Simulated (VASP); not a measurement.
# Ga2PN (P-4m2) in VASP: a series of runs

One crystal, Ga2PN, is run at these levels: PBE, r2SCAN; tasks: relaxation of cell and atoms, single point.

Everything below comes from runs of VASP 6.6.1. Logs are shortened: lines on timing, memory, paths and dates and some standing lists are left out, and cuts for length are marked.

### Step 1. Starting point

It takes space group P-4m2 (No. 115, tetragonal). The conventional cell has a = 3.591 Å, b = 3.591 Å, c = 4.961 Å, α = 90.00°, β = 90.00°, γ = 90.00°. Around Ga (site symmetry 2mm) lie 2 N at 2.07 Å and 2 P at 2.31 Å. Around P (site symmetry -4m2) lie 4 Ga at 2.31 Å. Around N (site symmetry -4m2) lie 4 Ga at 2.07 Å.

The cell was built by a generator and needn't be a form met in nature.

### Step 2. Relaxation of cell and atoms, PBE

Contents of INCAR:

```
SYSTEM = Ga2PN
ALGO = Normal
EDIFF = 1E-6
EDIFFG = -0.01
ENCUT = 520
GGA = PE
IBRION = 2
ISIF = 3
ISMEAR = 0
KPAR = 4
LASPH = .True.
LCHARG = .False.
LREAL = .False.
LWAVE = .False.
NELM = 120
NSW = 90
PREC = Accurate
SIGMA = 0.1
```

Contents of KPOINTS:

```
k-points
0
Gamma
  10 10 8
  0 0 0
```

Contents of POSCAR:

```
Ga2PN
1.0
    3.5910000000      0.0000000000      0.0000000000
    0.0000000000      3.5910000000      0.0000000000
    0.0000000000      0.0000000000      4.9610000000
Ga P N
2 1 1
Direct
    0.0000000000      0.5000000000      0.7065107800
    0.5000000000      0.0000000000      0.2934892200
    0.0000000000      0.0000000000      0.0000000000
    0.5000000000      0.5000000000      0.5000000000
```

Potentials or basis: VASP PAW PBE potentials, release 64 (Ga_d, P, N).

On the command line:

```console
$ cat potpaw_PBE.64/Ga_d/POTCAR potpaw_PBE.64/P/POTCAR potpaw_PBE.64/N/POTCAR > POTCAR
$ mpirun -np 4 vasp_std > vasp.out
```

OUTCAR:

```text
SYSTEM = Ga2PN
   EDIFF = 1E-6
   EDIFFG = -0.01
   ENCUT = 520
   GGA = PE
   IBRION = 2
   ISIF = 3
   ISMEAR = 0
   LASPH = .True.
   LREAL = .False.
   NELM = 120
   NSW = 90
   PREC = Accurate

 ion  position               nearest neighbor table
   1  0.000  0.500  0.707-   4 2.07   4 2.07   3 2.31   3 2.31
   2  0.500  0.000  0.293-   4 2.07   4 2.07   3 2.31   3 2.31
   3  0.000  0.000  0.000-   1 2.31   2 2.31   1 2.31   2 2.31
   4  0.500  0.500  0.500-   1 2.07   2 2.07   2 2.07   1 2.07

  LATTYP: Found a simple tetragonal cell.
 ALAT       =     3.5910000000
 C/A-ratio  =     1.3815093289

  Lattice vectors:

 A1 = (   3.5910000000,   0.0000000000,   0.0000000000)
 A2 = (   0.0000000000,   3.5910000000,   0.0000000000)
 A3 = (   0.0000000000,   0.0000000000,   4.9610000000)

Analysis of symmetry for initial positions (statically):
=====================================================================
 Subroutine PRICEL returns:
 Original cell was already a primitive cell.

 Routine SETGRP: Setting up the symmetry group for a
 simple tetragonal supercell.

 Subroutine GETGRP returns: Found  8 space group operations
 (whereof  8 operations were pure point group operations)
 out of a pool of 16 trial point group operations.

The static configuration has the point symmetry D_2d.

Analysis of symmetry for dynamics (positions and initial velocities):
=====================================================================
 Subroutine PRICEL returns:
 Original cell was already a primitive cell.

 Routine SETGRP: Setting up the symmetry group for a
 simple tetragonal supercell.

 Subroutine GETGRP returns: Found  8 space group operations
 (whereof  8 operations were pure point group operations)
 out of a pool of 16 trial point group operations.

The dynamic configuration has the point symmetry D_2d.

 Subroutine INISYM returns: Found  8 space group operations
 (whereof  8 operations are pure point group operations),
 and found     1 'primitive' translations

----------------------------------------------------------------------------------------

                                     Primitive cell

  volume of cell :      63.9735

  direct lattice vectors                    reciprocal lattice vectors
     3.591000000  0.000000000  0.000000000     0.278473963  0.000000000  0.000000000
     0.000000000  3.591000000  0.000000000     0.000000000  0.278473963  0.000000000
     0.000000000  0.000000000  4.961000000     0.000000000  0.000000000  0.201572264

  length of vectors
     3.591000000  3.591000000  4.961000000     0.278473963  0.278473963  0.201572264

  position of ions in fractional coordinates (direct lattice)
     0.000000000  0.500000000  0.706510780
     0.500000000  0.000000000  0.293489220
     0.000000000  0.000000000  0.000000000
     0.500000000  0.500000000  0.500000000

  ion indices of the primitive-cell ions
   primitive index   ion index
                 1           1
                 2           2
                 3           3
                 4           4

----------------------------------------------------------------------------------------

 KPOINTS: k-points

Automatic generation of k-mesh.
 Grid dimensions read from file:
 generate k-points for:   10   10    8

 Generating k-lattice:

  Cartesian coordinates                     Fractional coordinates (reciprocal lattice)
     0.027847396  0.000000000  0.000000000     0.100000000  0.000000000  0.000000000
     0.000000000  0.027847396  0.000000000     0.000000000  0.100000000  0.000000000
     0.000000000  0.000000000  0.025196533     0.000000000  0.000000000  0.125000000

  Length of vectors
     0.027847396  0.027847396  0.025196533

  Shift w.r.t. Gamma in fractional coordinates (k-lattice)
     0.000000000  0.000000000  0.000000000

 Subroutine IBZKPT returns following result:
 ===========================================

 Found    105 irreducible k-points:

 Following reciprocal coordinates:
            Coordinates               Weight
  0.000000  0.000000  0.000000      1.000000
  0.100000  0.000000  0.000000      4.000000
  0.200000  0.000000  0.000000      4.000000
  0.300000  0.000000  0.000000      4.000000
  0.400000  0.000000  0.000000      4.000000
  0.500000  0.000000  0.000000      2.000000
[... 16 lines left out ...]
  0.100000  0.000000  0.125000      8.000000
  0.200000  0.000000  0.125000      8.000000
 [... further k-points ...]
   k-points           NKPTS =    105   k-points in BZ     NKDIM =    105   number of bands    NBANDS=     22
   number of dos      NEDOS =    301   number of ions     NIONS =      4
   total plane-waves  NPLWV =  31360
   dimension x,y,z NGX =    28 NGY =   28 NGZ =   40
   dimension x,y,z NGXF=    56 NGYF=   56 NGZF=   80
   ions per type =               2   1   1
   NGX,Y,Z   is equivalent  to a cutoff of  12.96, 12.96, 13.40 a.u.
   NGXF,Y,Z  is equivalent  to a cutoff of  25.93, 25.93, 26.81 a.u.
 SYSTEM =  Ga2PN
   PREC   = accura    normal or accurate (medium, high low for compatibility)
   ISTART =      0    job   : 0-new  1-cont  2-samecut
   ICHARG =      2    charge: 1-file 2-atom 10-const
   ISPIN  =      1    spin polarized calculation?
   LNONCOLLINEAR =      F non collinear calculations
   LSORBIT =      F    spin-orbit coupling
   LASPH  =      T    aspherical Exc in radial PAW
   ENCUT  =  520.0 eV  38.22 Ry    6.18 a.u.   6.68  6.68  9.22*2*pi/ulx,y,z
   NELM   =    120;   NELMIN=  2; NELMDL= -5     # of ELM steps
   EDIFF  = 0.1E-05   stopping-criterion for ELM
   LREAL  =      F    real-space projection
   EDIFFG = -.1E-01   stopping-criterion for IOM
   NSW    =     90    number of steps for IOM
   IBRION =      2    ionic relax: 0-MD 1-quasi-New 2-CG
   NFREE  =      1    steps in history (QN), initial steepest desc. (CG)
   ISIF   =      3    stress and relaxation
   ISYM   =      2    0-nonsym 1-usesym 2-fastsym
   POTIM  = 0.5000    time-step for ionic-motion
   TEBEG  =    0.0;   TEEND  =   0.0 temperature during run
   PSTRESS=    0.0 pullay stress
   NELECT =      36.0000    total number of electrons
   NUPDOWN=      -1.0000    fix difference up-down
   EMIN   =  10.00;   EMAX   =-10.00  energy-range for DOS
   EFERMI =   0.00;   METHOD = LEGACY
   ISMEAR =     0;   SIGMA  =   0.10  broadening in eV -4-tet -1-fermi 0-gaus
   EFERMI_NEDOS =   21; number of points for ismear=-14 and -15
   IALGO  =     38    algorithm
   IMIX   =      4    mixing-type and parameters
     AMIX     =   0.40;   BMIX     =  1.00
     AMIX_MAG =   1.60;   BMIX_MAG =  1.00
  volume/ion in A,a.u.               =      15.99       107.93
  Fermi-wavevector in a.u.,A,eV,Ry     =   1.351582  2.554119 24.854759  1.826773
  Thomas-Fermi vector in A             =   2.478992
   LORBIT       =      0    0 simple, 1 ext, 2 COOP (PROOUT), +10 PAW based schemes
   GGA     = PE    functional components
   LHFCALC =     F    Hartree Fock is set to
   AEXX    =    0.0000 exact exchange contribution
   IVDW    =     0    specifies the selected vdW correction
   LEPSILON=     F    determine dielectric tensor
   LRPA    =     F    only Hartree local field effects (RPA)
 conjugate gradient relaxation of ions
 non-spin polarized calculation
 Gauss-broadening in eV      SIGMA  =   0.10
  energy-cutoff  :      520.00
  volume of cell :       63.97
 maximum number of plane-waves:      1745
 NGX is ok and might be reduce to    28
   NGX = 13   NGY = 13   NGZ = 19

--------------------------------------- Ionic step        1  -------------------------------------------

 number of electron      36.0000009 magnetization

 Free energy of the ion-electron system (eV)
  ---------------------------------------------------
  ext. energy  EPLUGINS =         0.00000000
  ---------------------------------------------------
  free energy    TOTEN  =       -20.35927599 eV

  energy without entropy =      -20.35892097  energy(sigma->0) =      -20.35909848

------------------------ aborting loop because EDIFF is reached ----------------------------------------

  FORCE on cell =-STRESS in cart. coord.  units (eV):
  Direction    XX          YY          ZZ          XY          YZ          ZX
  --------------------------------------------------------------------------------------
  -------------------------------------------------------------------------------------
  Total       -0.3156875     -0.3156875      0.2485106      0.0000000      0.0000000      0.0000000
  in kB       -7.9062023     -7.9062023      6.2237971      0.0000000      0.0000000      0.0000000
  external PRESSURE =      -3.1962025 kB  Pullay stress =       0.0000000 kB

 VOLUME and BASIS-vectors are now :
 -----------------------------------------------------------------------------
  energy-cutoff  :      520.00
  volume of cell :       63.97
      direct lattice vectors                 reciprocal lattice vectors
     3.591000000  0.000000000  0.000000000     0.278473963  0.000000000  0.000000000
     0.000000000  3.591000000  0.000000000     0.000000000  0.278473963  0.000000000
     0.000000000  0.000000000  4.961000000     0.000000000  0.000000000  0.201572264
[... 153 lines left out ...]
 POSITION                                       TOTAL-FORCE (eV/Angst)
 -----------------------------------------------------------------------------------
      0.00000      1.78528      3.55520         0.000000     -0.000000     -0.022715
      1.78528      0.00000      1.46143         0.000000     -0.000000      0.022715
      0.00000      0.00000      0.00000         0.000000     -0.000000      0.000000
      1.78528      1.78528      2.50832         0.000000      0.000000      0.000000
 -----------------------------------------------------------------------------------
    total drift:                                0.000000      0.000000      0.000000

  FREE ENERGIE OF THE ION-ELECTRON SYSTEM (eV)
  ---------------------------------------------------
  free  energy   TOTEN  =       -20.3640219120 eV

  energy  without entropy=      -20.3636662034  energy(sigma->0) =      -20.36384406

--------------------------------------- Ionic step        6  -------------------------------------------

 number of electron      36.0000019 magnetization

 Free energy of the ion-electron system (eV)
  ---------------------------------------------------
  ext. energy  EPLUGINS =         0.00000000
  ---------------------------------------------------
  free energy    TOTEN  =       -20.36408924 eV

  energy without entropy =      -20.36371484  energy(sigma->0) =      -20.36390204

 E-fermi :   5.2281     XC(G=0): -10.5214

 val. band max:        5.1591431104   @ k =   0.0000   0.0000   0.0000
 cond. band min:       5.3754174848   @ k =   0.1000   0.0000   0.0000
 fundamental gap:      0.2162743744
 Fermi energy:         5.2281182288

 k-point     1 :       0.0000    0.0000    0.0000
  band No.  band energies     occupation
      1     -10.4064      2.00000
      2      -9.4481      2.00000
      3      -9.4481      2.00000
      4      -9.4183      2.00000
      5      -9.3576      2.00000
      6      -9.3115      2.00000
[... 14 lines left out ...]
     21       8.6484      0.00000
     22      10.8638      0.00000
[... 552 lines left out ...]
  band No.  band energies     occupation
      1     -10.3545      2.00000
      2      -9.4955      2.00000
      3      -9.4365      2.00000
      4      -9.4160      2.00000
      5      -9.3410      2.00000
      6      -9.3300      2.00000
[... 14 lines left out ...]
     21       9.5748      0.00000
     22      11.1220      0.00000

 [... further k-points ...]
[... 5 lines left out ...]
  --------------------------------------------------------------------------------------
  -------------------------------------------------------------------------------------
  Total        0.0250347      0.0250347     -0.0150153      0.0000000      0.0000000      0.0000000
  in kB        0.6278666      0.6278666     -0.3765805      0.0000000      0.0000000      0.0000000
  external PRESSURE =       0.2930509 kB  Pullay stress =       0.0000000 kB

 VOLUME and BASIS-vectors are now :
 -----------------------------------------------------------------------------
  energy-cutoff  :      520.00
  volume of cell :       63.88
      direct lattice vectors                 reciprocal lattice vectors
     3.566116294  0.000000000  0.000000000     0.280417103  0.000000000  0.000000000
     0.000000000  3.566116294  0.000000000     0.000000000  0.280417103  0.000000000
     0.000000000  0.000000000  5.023360181     0.000000000  0.000000000  0.199069938

 POSITION                                       TOTAL-FORCE (eV/Angst)
 -----------------------------------------------------------------------------------
      3.56612      1.78306      3.55936         0.000000      0.000000     -0.004548
      1.78306      0.00000      1.46400        -0.000000     -0.000000      0.004548
      3.56612      0.00000      0.00000        -0.000000     -0.000000      0.000000
      1.78306      1.78306      2.51168        -0.000000     -0.000000      0.000000
 -----------------------------------------------------------------------------------
    total drift:                                0.000000     -0.000000      0.000000

  FREE ENERGIE OF THE ION-ELECTRON SYSTEM (eV)
  ---------------------------------------------------
  free  energy   TOTEN  =       -20.3640892427 eV

  energy  without entropy=      -20.3637148421  energy(sigma->0) =      -20.36390204

 reached required accuracy - stopping structural energy minimisation
```

It took 77 s on 4 MPI ranks of AMD EPYC 9R14 (Zen 4), shared host; peak memory 0.27 GiB.

Results:

```yaml
Free_energy: -20.3641 eV
Relaxed_volume: 15.97 Å³/atom
Relaxed_cell: a = 3.566 Å, b = 3.566 Å, c = 5.023 Å, α = 90.00°, β = 90.00°, γ = 90.00°
Space_group_after_relaxing_to_0.05_Å: P-4m2 (No. 115)
Energy_gained_by_relaxing: 1.2 meV/atom
Ionic_steps: 6
Pressure_after_relaxing: 0.0 GPa
Largest_force_after_relaxing: 0.005 eV/Å
Band_gap_on_the_k_mesh: none (metal or under the smearing width)
```

Forces on the atoms (eV/Å):
```
Ga   0.000  0.000 -0.005
Ga   0.000  0.000  0.005
P    0.000  0.000  0.000
N    0.000  0.000  0.000
```

Step by step:
```csv
step,energy change (eV),largest force (eV/Å),pressure (GPa),volume (Å³)
1,0.0000,0.1235,-0.32,63.97
2,-0.0031,0.0278,0.35,63.68
3,-0.0034,0.0086,0.54,63.57
4,-0.0047,0.0209,-0.07,63.95
5,-0.0047,0.0227,-0.16,63.96
6,-0.0048,0.0045,0.03,63.88
```

Final structure:
```
CELL_PARAMETERS angstrom
3.56612 0.00000 0.00000
0.00000 3.56612 0.00000
0.00000 0.00000 5.02336
ATOMIC_POSITIONS crystal
Ga 0.00000 0.50000 0.70856
Ga 0.50000 0.00000 0.29144
P 0.00000 0.00000 0.00000
N 0.50000 0.50000 0.50000
```

Levels at points of the mesh, in eV from the Fermi level:
```csv
k point,band 15,band 16,band 17,band 18,band 19,band 20,band 21,band 22
"(0.00, 0.00, 0.00)",-3.43,-0.61,-0.50,-0.07,-0.07,2.92,3.42,5.64
"(0.50, 0.00, 0.00)",-3.86,-3.50,-2.64,-0.36,2.90,3.72,4.70,4.83
"(0.50, 0.50, 0.00)",-3.20,-3.04,-3.04,-2.71,1.36,1.98,2.84,2.84
"(0.00, 0.00, 0.50)",-3.06,-3.06,-0.84,-0.84,2.21,3.34,3.91,4.61
"(0.50, 0.00, 0.50)",-2.60,-1.54,-1.51,-0.21,0.60,3.75,5.61,5.68
"(0.50, 0.50, 0.50)",-4.08,-3.96,-3.96,-3.68,3.95,4.39,4.39,5.66
```

### Step 3. Relaxation of cell and atoms, PBE

Edit INCAR of step 2 so:

```diff
@@ -2,4 +2,4 @@
 ALGO = Normal
-EDIFF = 1E-6
-EDIFFG = -0.01
+EDIFF = 1E-7
+EDIFFG = -0.005
 ENCUT = 520
@@ -15,3 +15,4 @@
 NELM = 120
-NSW = 90
+NSW = 60
+POTIM = 0.3
 PREC = Accurate
```

KPOINTS is that of step 2.

Contents of POSCAR:

```
Ga2PN                                   
1.0
    3.5661162943      0.0000000000      0.0000000000
    0.0000000000      3.5661162943      0.0000000000
    0.0000000000      0.0000000000      5.0233601806
  Ga              P               N             
     2     1     1
Direct
     1.0000000000000000    0.5000000000000000    0.7085624355856879
     0.5000000000000000    0.0000000000000000    0.2914375644143121
     1.0000000000000000    0.0000000000000000    0.0000000000000000
     0.5000000000000000    0.5000000000000000    0.5000000000000000
```

Potentials or basis: VASP PAW PBE potentials, release 64 (Ga_d, P, N).

On the command line:

```console
$ cat potpaw_PBE.64/Ga_d/POTCAR potpaw_PBE.64/P/POTCAR potpaw_PBE.64/N/POTCAR > POTCAR
$ mpirun -np 4 vasp_std > vasp.out
```

It took 37 s on 4 MPI ranks of AMD EPYC 9R14 (Zen 4), shared host; peak memory 0.26 GiB.

The run converged. Its results:

```yaml
Free_energy: -20.3641 eV
Energy_gained_by_relaxing: 0.0 meV/atom
Ionic_steps: 2
Pressure_after_relaxing: 0.0 GPa
Band_gap_on_the_k_mesh: none (metal or under the smearing width)
```

Forces in eV/Å, atoms in the order of the input:
```
Ga   0.000  0.000 -0.003
Ga   0.000  0.000  0.003
P    0.000  0.000  0.000
N    0.000  0.000  0.000
```

Final structure:
```yaml
crystal:
  lattice:
    - [3.56637, 0.00000, 0.00000]
    - [0.00000, 3.56637, 0.00000]
    - [0.00000, 0.00000, 5.02248]
  atoms:
    - { symbol: Ga, position: [0.00000, 0.50000, 0.70853] }
    - { symbol: Ga, position: [0.50000, 0.00000, 0.29147] }
    - { symbol: P, position: [0.00000, 0.00000, 0.00000] }
    - { symbol: N, position: [0.50000, 0.50000, 0.50000] }
```

Levels at points of the mesh, in eV from the Fermi level:
| k point | band 15 | band 16 | band 17 | band 18 | band 19 | band 20 | band 21 | band 22 |
| --- | --- | --- | --- | --- | --- | --- | --- | --- |
| (0.00, 0.00, 0.00) | -3.43 | -0.60 | -0.50 | -0.07 | -0.07 | 2.92 | 3.42 | 5.64 |
| (0.50, 0.00, 0.00) | -3.85 | -3.49 | -2.64 | -0.36 | 2.90 | 3.72 | 4.70 | 4.83 |
| (0.50, 0.50, 0.00) | -3.20 | -3.04 | -3.04 | -2.71 | 1.36 | 1.98 | 2.84 | 2.84 |
| (0.00, 0.00, 0.50) | -3.06 | -3.06 | -0.84 | -0.84 | 2.21 | 3.34 | 3.91 | 4.61 |
| (0.50, 0.00, 0.50) | -2.61 | -1.54 | -1.51 | -0.21 | 0.60 | 3.75 | 5.62 | 5.68 |
| (0.50, 0.50, 0.50) | -4.08 | -3.96 | -3.96 | -3.68 | 3.95 | 4.39 | 4.39 | 5.66 |

(Continued in part 2 of 2.)
